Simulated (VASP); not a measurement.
All values below come from PBEsol GGA, VASP's PBE PAW potentials (set 64) (plane waves; VASP).

The input files of a VASP run:

**KPOINTS**
```
Automatic mesh
0
Gamma
4 6 1
0 0 0
```

INCAR:
```
ALGO=Normal
DIPOL=0.5 0.5 0.5
EDIFF=1E-6
ENCUT=450
GGA=PS
IDIPOL=3
ISMEAR=0
LASPH=.True.
LCHARG=.False.
LDIPOL=.True.
LMAXMIX=4
LORBIT=11
LREAL=.False.
LVHAR=.True.
LWAVE=.False.
NELM=100
NELMIN=4
PREC=Normal
SIGMA=0.05
SYSTEM=GaN(100) slab
```

**POSCAR**
```
GaN(100) slab
1
    5.1800056342     0.0000000000     0.0000000000
    0.0000000000     3.1820442646     0.0000000000
    0.0000000000     0.0000000000    25.9855151104
Ga N
8 8
Direct
  0.0274252408   0.0000000000   0.6661481326
  0.4924012432   0.5000000000   0.6456050536
  0.0010591527   0.5000000000   0.5688297939
  0.4964565497   0.0000000000   0.5364923280
  0.9964565497   0.0000000000   0.4635076720
  0.5010591527   0.5000000000   0.4311702061
  0.9924012432   0.5000000000   0.3543949464
  0.5274252408   0.0000000000   0.3338518674
  0.3730427530   0.0000000000   0.6764483712
  0.8681022070   0.5000000000   0.6421251424
  0.3756153328   0.5000000000   0.5709385404
  0.8738975207   0.0000000000   0.5352284295
  0.3738975207   0.0000000000   0.4647715705
  0.8756153328   0.5000000000   0.4290614596
  0.3681022070   0.5000000000   0.3578748576
  0.8730427530   0.0000000000   0.3235516288
```

POTCAR, in this order: Ga_d N (PBE.64 set). Program: vasp_std. Read from the step before: WAVECAR.

The run wrote:

File OSZICAR:
```
       N       E                     dE             d eps       ncg     rms          rms(c)
DAV:   1    -0.101421617174E+03   -0.10142E+03   -0.67665E-05  2806   0.175E-01    0.646E-03
DAV:   2    -0.101421616114E+03    0.10592E-05   -0.29522E-05  2612   0.979E-02    0.393E-03
DAV:   3    -0.101421616495E+03   -0.38064E-06   -0.14175E-05  2784   0.201E-02    0.342E-03
DAV:   4    -0.101421616481E+03    0.13770E-07   -0.30210E-06  1756   0.822E-03
   1 F= -.10142162E+03 E0= -.10142162E+03  d E =-.139942E-11
```

### OUTCAR
```
------------------------ aborting loop because EDIFF is reached ----------------------------------------
  FORCE on cell =-STRESS in cart. coord.  units (eV):
  Direction    XX          YY          ZZ          XY          YZ          ZX
  --------------------------------------------------------------------------------------
  Total        1.5934503      2.4746039     -1.5168205      0.0000000      0.0000000      0.0000000
  in kB        5.9604813      9.2565361     -5.6738386      0.0000000      0.0000000      0.0000000
  external PRESSURE =       3.1810596 kB  Pullay stress =       0.0000000 kB
  volume of cell :      428.32
      direct lattice vectors                 reciprocal lattice vectors
     5.180005634  0.000000000  0.000000000     0.193049983  0.000000000  0.000000000
     0.000000000  3.182044265  0.000000000     0.000000000  0.314263384  0.000000000
     0.000000000  0.000000000 25.985515110     0.000000000  0.000000000  0.038482978
 POSITION                                       TOTAL-FORCE (eV/Angst)
 -----------------------------------------------------------------------------------
      0.14206      0.00000     17.31020         0.001453      0.000000     -0.011733
      2.55064      1.59102     16.77638         0.011448      0.000000     -0.013000
      0.00549      1.59102     14.78134        -0.008172      0.000000      0.008986
      2.57165      0.00000     13.94103        -0.007395      0.000000     -0.003938
      5.16165      0.00000     12.04449        -0.007395      0.000000      0.003938
      2.59549      1.59102     11.20418        -0.008172      0.000000     -0.008986
      5.14064      1.59102      9.20914         0.011448      0.000000      0.013000
      2.73207      0.00000      8.67531         0.001453      0.000000      0.011733
      1.93236      0.00000     17.57786         0.021104      0.000000     -0.025134
      4.49677      1.59102     16.68595        -0.003511      0.000000     -0.001629
      1.94569      1.59102     14.83613        -0.010995      0.000000      0.012404
      4.52679      0.00000     13.90819        -0.003933      0.000000      0.018954
      1.93679      0.00000     12.07733        -0.003933      0.000000     -0.018954
      4.53569      1.59102     11.14938        -0.010995      0.000000     -0.012404
      1.90677      1.59102      9.29956        -0.003511      0.000000      0.001629
      4.52237      0.00000      8.40766         0.021104      0.000000      0.025134
 -----------------------------------------------------------------------------------
    total drift:                                0.010804     -0.000000     -0.000110
  FREE ENERGIE OF THE ION-ELECTRON SYSTEM (eV)
  ---------------------------------------------------
  free  energy   TOTEN  =      -101.4216164812 eV

  energy  without entropy=     -101.4216164812  energy(sigma->0) =     -101.42161648

 total charge

# of ion       s       p       d       tot
------------------------------------------
    1        0.859   0.900  10.163  11.923
    2        0.795   0.921  10.198  11.914
    3        0.793   0.904  10.177  11.874
    4        0.792   0.912  10.185  11.888
    5        0.792   0.912  10.185  11.888
    6        0.793   0.904  10.177  11.874
    7        0.795   0.921  10.198  11.914
    8        0.859   0.900  10.163  11.923
    9        1.238   2.462   0.000   3.701
   10        1.230   2.487   0.000   3.717
   11        1.226   2.486   0.000   3.713
   12        1.224   2.496   0.000   3.720
   13        1.224   2.496   0.000   3.720
   14        1.226   2.486   0.000   3.713
   15        1.230   2.487   0.000   3.717
   16        1.238   2.462   0.000   3.701
--------------------------------------------------
tot         16.319  27.137  81.445 124.901
```
(Selected blocks of OUTCAR.)

This is a static run at fixed geometry: its electronic loop converged, but forces of up to 0.03 eV/Å remain on the atoms.  At this cut-off the stress carries a Pulay error, which pulls relaxed volumes low.

The cell is a thin slab with vacuum, built from GaN (wurtzite): (100) face.
